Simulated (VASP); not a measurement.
A convergence study with VASP on Pb (space group Fm-3m): a few settings are varied, all else stays as given below, so the limit is that of these other settings.

```
CELL_PARAMETERS angstrom
      0.00000     2.46758     2.46758
      2.46758     0.00000     2.46758
      2.46758     2.46758     0.00000
ATOMIC_POSITIONS crystal
  Pb 0.00000 0.00000 0.00000
```

The numbers are results of PBE GGA, VASP's PBE PAW potentials (set 64) (plane waves; VASP), not measurements. The last row used: 300 eV cut-off, 12×12×12 Γ-centred mesh, Gaussian smearing of 0.10 eV, potentials Pb_d.

```tsv
setting	E (eV/atom)	pressure (GPa)	irreducible k-points
NBANDS = 7	-2.5287	11.40	72
NBANDS = 8	-3.5311	2.42	72
NBANDS = 9	-3.5311	2.47	72
NBANDS = 10	-3.5311	2.47	72
NBANDS = 11	-3.5311	2.48	72
NBANDS = 13	-3.5311	2.47	72
NBANDS = 17	-3.5311	2.46	72
NBANDS = 23	-3.5311	2.46	72
NBANDS = 39	-3.5311	2.46	72
```

VASP warned of too few bands at NBANDS = 7; NBANDS = 8.

Left out are rungs that failed or repeat a setting and relaxations that didn't move; long series are thinned to 24 rows.

The structure is a typed Pb crystal (space group no. 225). The cell was not relaxed at this level.
